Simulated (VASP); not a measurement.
Level of theory: PBE GGA, VASP's PBE PAW potentials (set 64) (plane waves; VASP).

Input for VASP

File KPOINTS:
```
Automatic mesh
0
Gamma
5 5 3
0 0 0
```

**POSCAR**
```
ZrS2
1
    1.8666000000    -3.2330460000     0.0000000000
    1.8666000000     3.2330460000     0.0000000000
    0.0000000000     0.0000000000     5.9364000000
Zr S
1 2
Direct
  0.0000000000   0.0000000000   0.0000000000
  0.3333330000   0.6666670000   0.2500000000
  0.6666670000   0.3333330000   0.7500000000
```

INCAR:
```
# general
SYSTEM =ZrS2
PREC   =Accurate
ENCUT  =400   # plane-wave cut-off (eV)
LREAL  =F   # projection in real space or not
LASPH  =T   # aspherical one-centre terms

# electronic loop
EDIFF  =1E-6   # SCF stop (eV)
NELM   =100
ALGO   =Normal   # blocked Davidson
LMAXMIX=4

# smearing
ISMEAR =0   # Gaussian
SIGMA  =0.05

# functional
GGA    =PE   # PBE

# ions
ISIF   =2   # forces and stress, cell fixed

# output
LWAVE  =F
LCHARG =F
```

POTCAR, in this order: Zr_sv S (PBE.64 set). Program: vasp_std.

Output

File OSZICAR:
```
       N       E                     dE             d eps       ncg     rms          rms(c)
DAV:   1     0.154916502245E+03    0.15492E+03   -0.10779E+04   384   0.114E+03
DAV:   2    -0.155207090859E+02   -0.17044E+03   -0.16731E+03   528   0.286E+02
DAV:   3    -0.235141412237E+02   -0.79934E+01   -0.79828E+01   664   0.610E+01
DAV:   4    -0.236773941040E+02   -0.16325E+00   -0.16323E+00   560   0.746E+00
DAV:   5    -0.236825207427E+02   -0.51266E-02   -0.51266E-02   608   0.991E-01    0.147E+01
DAV:   6    -0.213906612163E+02    0.22919E+01   -0.10089E+01   456   0.169E+01    0.766E+00
DAV:   7    -0.213407192331E+02    0.49942E-01   -0.62745E-01   584   0.483E+00    0.362E+00
DAV:   8    -0.213413488288E+02   -0.62960E-03   -0.96794E-02   528   0.209E+00    0.695E-01
DAV:   9    -0.213429309539E+02   -0.15821E-02   -0.11775E-02   560   0.757E-01    0.467E-01
DAV:  10    -0.213432200460E+02   -0.28909E-03   -0.15846E-03   560   0.294E-01    0.155E-01
DAV:  11    -0.213432321642E+02   -0.12118E-04   -0.18998E-04   496   0.817E-02    0.567E-02
DAV:  12    -0.213432612021E+02   -0.29038E-04   -0.72586E-05   544   0.570E-02    0.261E-02
DAV:  13    -0.213432621309E+02   -0.92881E-06   -0.31296E-06   464   0.115E-02
   1 F= -.21343262E+02 E0= -.21343262E+02  d E =-.653029E-21
```

File OUTCAR:
```
------------------------ aborting loop because EDIFF is reached ----------------------------------------
  FORCE on cell =-STRESS in cart. coord.  units (eV):
  Direction    XX          YY          ZZ          XY          YZ          ZX
  --------------------------------------------------------------------------------------
  Total       -1.7385511     -1.7385511     -1.3463679      0.0000000      0.0000000     -0.0000000
  in kB      -38.8760164    -38.8760155    -30.1063450      0.0000000      0.0000000     -0.0000000
  external PRESSURE =     -35.9527923 kB  Pullay stress =       0.0000000 kB
  volume of cell :       71.65
      direct lattice vectors                 reciprocal lattice vectors
     1.866600000 -3.233046000  0.000000000     0.267866710 -0.154652919  0.000000000
     1.866600000  3.233046000  0.000000000     0.267866710  0.154652919  0.000000000
     0.000000000  0.000000000  5.936400000     0.000000000  0.000000000  0.168452261
 POSITION                                       TOTAL-FORCE (eV/Angst)
 -----------------------------------------------------------------------------------
      0.00000      0.00000      0.00000         0.000000      0.000000      0.000000
      1.86660      1.07768      1.48410         0.000000      0.000000     -0.676500
      1.86660     -1.07768      4.45230        -0.000000     -0.000000      0.676500
 -----------------------------------------------------------------------------------
    total drift:                               -0.000000      0.000000      0.000000
  FREE ENERGIE OF THE ION-ELECTRON SYSTEM (eV)
  ---------------------------------------------------
  free  energy   TOTEN  =       -21.3432621309 eV

  energy  without entropy=      -21.3432621309  energy(sigma->0) =      -21.34326213
```
(Selected blocks of OUTCAR.)

The compound is ZrS2 in the 1T layered structure. The cell was not relaxed at this level.
